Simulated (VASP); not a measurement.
VASP runs on Al (space group Fm-3m) share one base input (PBEsol GGA, plane waves, VASP's PBE PAW potentials (set 64)) and change the settings named in each case.

**KPOINTS**
```
kpoints
0
gamma
 11 11 11
```

### POSCAR
```
Al
1
    0.0000000000     2.0497570000     2.0497570000
    2.0497570000     0.0000000000     2.0497570000
    2.0497570000     2.0497570000     0.0000000000
Al
1
Direct
  0.0000000000   0.0000000000   0.0000000000
```

### INCAR
```
SYSTEM = Al
PREC = Accurate
ENCUT = 300
EDIFF = 1E-6
NELM = 100
ALGO = Normal
LREAL = .FALSE.
LASPH = .TRUE.
ISMEAR = -1
SIGMA = 0.136
GGA = PS
LWAVE = .FALSE.
LCHARG = .FALSE.
ISIF = 2
```

POTCAR, in this order: Al (PBE.64 set). Program: vasp_std.

```tsv
change	E(σ→0) (eV/atom)	pressure (GPa)	−TS (eV)
base run	-4.0827	-4.39	-0.0227
ISMEAR = 0, SIGMA = 0.1	-4.0814	-4.47	-0.0030
ISMEAR = 0, SIGMA = 0.2	-4.0822	-4.44	-0.0082
SIGMA = 0.2	-4.0823	-4.31	-0.0499
SIGMA = 0.3	-4.0807	-4.09	-0.1170
ISMEAR = 1, SIGMA = 0.05	-4.0804	-4.48	-0.0007
ISMEAR = 1, SIGMA = 0.2	-4.0819	-4.48	-0.0009
ISMEAR = -5, SIGMA removed	-4.0729	…	0.0000
ENCUT = 180	-4.0669	-4.29	-0.0226
```

Question: Complete the blank.

Answer: 
- ISMEAR = -5, SIGMA removed, pressure (GPa): -4.91
This pressure is less reliable than those with small smearing: the tetrahedron method with Blöchl corrections isn't variational in the partial occupations, so its forces and stresses are off in metals.

Energies of different potentials or functionals have different zeros.

Left out are runs that ran out of time, are held back, or changed the cell or the kind of run, fixed moments of cells without a moment, rows past the twelfth, gaps on odd meshes, pressures of charged cells and columns that move by less than the noise.

The structure comes from a computed database's Al entry; how it stands against other phases isn't given here. The cell was not relaxed at this level, its lattice was scaled by up to 2.5 %.
